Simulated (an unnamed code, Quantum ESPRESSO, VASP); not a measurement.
**One structure in several programs: MgSe (Fm-3m, 2 atoms in the cell)**

Self-consistent single point, at a second geometry (lattice scaled by 0.98). First geometry:

```yaml
crystal:
  lattice:
    - [0.00000, 2.73000, 2.73000]
    - [2.73000, 0.00000, 2.73000]
    - [2.73000, 2.73000, 0.00000]
  atoms:
    - { symbol: Mg, position: [0.00000, 0.00000, 0.00000] }
    - { symbol: Se, position: [0.50000, 0.50000, 0.50000] }
```

Shared settings, as the unnamed code writes them: kpoints.mp_grid.grid = 8 8 8; scf.occupations.method = fermi_dirac; scf.occupations.width = 0.01 eV. Potentials and cutoffs stand in the table.

```tsv
code	model	ΔF from the first geometry (meV/atom)	pressure (GPa)	gap on the mesh (eV)	cutoff
Quantum ESPRESSO	PBE, PseudoDojo standard norm-conserving (PBE) pseudopotentials	29.6	6.36	1.908	90 Ry
unnamed code	PBE, default PAW files	29.0	6.31	1.917	420 eV
VASP	PBE, VASP's PBE PAW potentials (set 64)	28.2	6.20	1.896	300 eV
```

Gaps are read on the mesh.

The spread over the programs that give each value: ΔF from the first geometry within 1.4 meV/atom; pressure within 0.16 GPa; gap on the mesh within 0.021 eV.

The unnamed code's pressure is given at a fixed set of plane waves, as the other plane-wave codes print theirs.

VASP's run is marked for a possible Pulay error in its stress at this cutoff; no cutoff test was made.

The starting cell has typed, rounded lattice constants, without a prior relaxation at this level. For this run, on top of that: lattice scaled by 0.98.

Left out of this page: ABINIT, GPAW, Elk and FLEUR (not drawn, or without a comparable value); CP2K and SIESTA (unsound by tests on forces, stress, charge or solver warnings).

Keys are those of the unnamed code.
